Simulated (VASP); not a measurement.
A VASP calculation is set up with these files.

INCAR:
```
SYSTEM = Os2N
PREC = Accurate
ENCUT = 300
EDIFF = 1E-6
NELM = 100
ALGO = Normal
LREAL = .FALSE.
LASPH = .TRUE.
ISMEAR = 0
SIGMA = 0.05
GGA = PE
LMAXMIX = 6
LWAVE = .FALSE.
LCHARG = .FALSE.
ISIF = 3
IBRION = 2
NSW = 40
EDIFFG = -0.01
```

File POSCAR:
```
Os2N
1
    2.7832150000     0.0000000000     0.0000000000
   -1.3916080000     2.4103350000     0.0000000000
    0.0000000000     0.0000000000     4.4899040000
N Os
1 2
Direct
  0.0000000000   0.0000000000   0.0000000000
  0.3333330000   0.6666670000   0.2520000000
  0.6666670000   0.3333330000   0.7480000000
```

### KPOINTS
```
Automatic mesh
0
Gamma
7 7 4
0 0 0
```

POTCAR, in this order: N Os (PBE.64 set). Program: vasp_std.

What VASP printed:

standard output:
```
...
DAV:   2    -0.279099745499E+02    0.13463E-04   -0.22119E-05   924   0.405E-02    0.328E-02
DAV:   3    -0.279099712148E+02    0.33351E-05   -0.19580E-05   916   0.332E-02    0.366E-03
DAV:   4    -0.279099707166E+02    0.49822E-06   -0.11693E-06   398   0.107E-02
  10 F= -.27909971E+02 E0= -.27909567E+02  d E =-.327313E-01
 curvature:  -0.11 expect dE=-0.281E-02 dE for cont linesearch -0.130E-06
 trial: gam= 0.04377 g(F)=  0.128E-01 g(S)=  0.139E-01 ort = 0.621E-03 (trialstep = 0.687E+00)
 search vector abs. value=  0.274E-01
 bond charge predicted
       N       E                     dE             d eps       ncg     rms          rms(c)
DAV:   1    -0.279165814592E+02   -0.66102E-02   -0.23314E+00   784   0.109E+01    0.781E-01
DAV:   2    -0.279123202078E+02    0.42613E-02   -0.26512E-02  1054   0.164E+00    0.422E-01
DAV:   3    -0.279108252358E+02    0.14950E-02   -0.51775E-03  1162   0.634E-01    0.132E-01
DAV:   4    -0.279104786172E+02    0.34662E-03   -0.12124E-03  1044   0.275E-01    0.592E-02
DAV:   5    -0.279104797750E+02   -0.11578E-05   -0.15856E-04   922   0.112E-01    0.392E-02
DAV:   6    -0.279104781834E+02    0.15916E-05   -0.15303E-05   964   0.356E-02    0.851E-03
DAV:   7    -0.279104778278E+02    0.35557E-06   -0.30132E-06   554   0.144E-02
  11 F= -.27910478E+02 E0= -.27910034E+02  d E =-.507111E-03
 trial-energy change:   -0.000507  1 .order   -0.000410   -0.018364    0.017545
 step:   0.3541(harm=  0.3513)  dis= 0.00692  next Energy=   -27.914717 (dE=-0.475E-02)
 bond charge predicted
       N       E                     dE             d eps       ncg     rms          rms(c)
DAV:   1    -0.279161542563E+02   -0.56761E-02   -0.54874E-01   784   0.529E+00    0.371E-01
DAV:   2    -0.279151368201E+02    0.10174E-02   -0.65751E-03  1036   0.811E-01    0.201E-01
DAV:   3    -0.279147864068E+02    0.35041E-03   -0.11673E-03  1116   0.302E-01    0.641E-02
DAV:   4    -0.279147049281E+02    0.81479E-04   -0.26972E-04  1018   0.131E-01    0.289E-02
DAV:   5    -0.279147057341E+02   -0.80606E-06   -0.39143E-05   940   0.541E-02    0.188E-02
DAV:   6    -0.279147056061E+02    0.12809E-06   -0.34124E-06   648   0.177E-02
  12 F= -.27914706E+02 E0= -.27914286E+02  d E =-.473489E-02
 curvature:  -0.18 expect dE=-0.199E-04 dE for cont linesearch -0.681E-08
 ZBRENT: interpolating
 opt :   0.3612  next Energy=   -27.914706 (dE=-0.473E-02)
 bond charge predicted
       N       E                     dE             d eps       ncg     rms          rms(c)
DAV:   1    -0.279147049632E+02    0.77092E-06   -0.24626E-04   784   0.112E-01    0.926E-03
DAV:   2    -0.279147042922E+02    0.67105E-06   -0.29048E-06   804   0.172E-02
  13 F= -.27914704E+02 E0= -.27914284E+02  d E =-.473358E-02
 curvature:  -0.18 expect dE=-0.220E-04 dE for cont linesearch -0.844E-06
 ZBRENT: accuracy reached
 trial: gam= 0.00926 g(F)=  0.707E-05 g(S)=  0.116E-03 ort =-0.360E-03 (trialstep = 0.622E+00)
 search vector abs. value=  0.119E-03
 bond charge predicted
       N       E                     dE             d eps       ncg     rms          rms(c)
DAV:   1    -0.279147776237E+02   -0.72660E-04   -0.42208E-03   784   0.539E-01    0.161E-01
DAV:   2    -0.279146808938E+02    0.96730E-04   -0.13520E-04   844   0.107E-01    0.819E-02
DAV:   3    -0.279146560862E+02    0.24808E-04   -0.96031E-05   856   0.739E-02    0.949E-03
DAV:   4    -0.279146557586E+02    0.32758E-06   -0.75948E-06  1000   0.265E-02
  14 F= -.27914656E+02 E0= -.27914232E+02  d E =0.485335E-04
 trial-energy change:    0.000049  1 .order    0.000045   -0.000075    0.000164
 step:   0.1946(harm=  0.1946)  dis= 0.00005  next Energy=   -27.914716 (dE=-0.117E-04)
 bond charge predicted
       N       E                     dE             d eps       ncg     rms          rms(c)
DAV:   1    -0.279147634653E+02   -0.10738E-03   -0.19593E-03   784   0.368E-01    0.109E-01
DAV:   2    -0.279147231956E+02    0.40270E-04   -0.64694E-05   832   0.741E-02    0.549E-02
DAV:   3    -0.279147133924E+02    0.98032E-05   -0.42731E-05   844   0.494E-02    0.721E-03
DAV:   4    -0.279147126734E+02    0.71901E-06   -0.35028E-06   674   0.190E-02
  15 F= -.27914713E+02 E0= -.27914291E+02  d E =-.838127E-05
 curvature:  -0.10 expect dE=-0.674E-06 dE for cont linesearch -0.333E-07
 trial: gam=-0.02624 g(F)=  0.208E-05 g(S)=  0.491E-05 ort = 0.641E-05 (trialstep = 0.536E+00)
 search vector abs. value=  0.674E-05
 reached required accuracy - stopping structural energy minimisation
```

File OUTCAR:
```
------------------------ aborting loop because EDIFF is reached ----------------------------------------
  FORCE on cell =-STRESS in cart. coord.  units (eV):
  Direction    XX          YY          ZZ          XY          YZ          ZX
  --------------------------------------------------------------------------------------
  Total       -0.0077797     -0.0077797      0.0135850      0.0000000     -0.0000000     -0.0000000
  in kB       -0.3771719     -0.3771720      0.6586273      0.0000001     -0.0000000     -0.0000000
  external PRESSURE =      -0.0319055 kB  Pullay stress =       0.0000000 kB
  volume of cell :       33.05
      direct lattice vectors                 reciprocal lattice vectors
     2.723734867  0.000000016 -0.000000000     0.367142929  0.211970135  0.000000000
    -1.361867909  2.358823678  0.000000000    -0.000000002  0.423940122  0.000000000
    -0.000000000 -0.000000000  5.143646453     0.000000000  0.000000000  0.194414606
 POSITION                                       TOTAL-FORCE (eV/Angst)
 -----------------------------------------------------------------------------------
     -0.00000     -0.00000      5.14365        -0.000000      0.000000      0.000000
     -0.00000      1.57255      1.50578         0.000000     -0.000000     -0.004639
      1.36187      0.78627      3.63786        -0.000000      0.000000      0.004639
 -----------------------------------------------------------------------------------
    total drift:                                0.000000     -0.000000      0.000000
  FREE ENERGIE OF THE ION-ELECTRON SYSTEM (eV)
  ---------------------------------------------------
  free  energy   TOTEN  =       -27.9147126734 eV

  energy  without entropy=      -27.9138697278  energy(sigma->0) =      -27.91429120

 reached required accuracy - stopping structural energy minimisation
```
(Selected blocks of OUTCAR.)

**Question.** From input and log, find the fault in this run and mend it.

**Answer.** The cause: ENCUT is too low for a cell relaxation, so Pulay stress biases the volume. The run ends without an error. Against the same relaxation at 520 eV, the energy per atom (σ→0) rises by 0.156 eV/atom; the volume decreases by 4.0 %. To mend it, set ENCUT = 520. Then restart from the relaxed cell: within one run VASP keeps the plane-wave set of the start cell, and here the cell grows from 30.1 to 34.4 Å³ at 520 eV, so some Pulay stress is left in the volume below.

The mended run (PBE GGA, plane waves, VASP's PBE PAW potentials (set 64)) converges, and before any such restart its OSZICAR ends with
```
  15 F= -.28381610E+02 E0= -.28380972E+02  d E =-.261398E-04
```

The structure was generated: Os2N was put into the CdI2 type (P-3m1), which need not be its known phase. The electron count is odd and the run is not spin-polarised, which forces a metal.
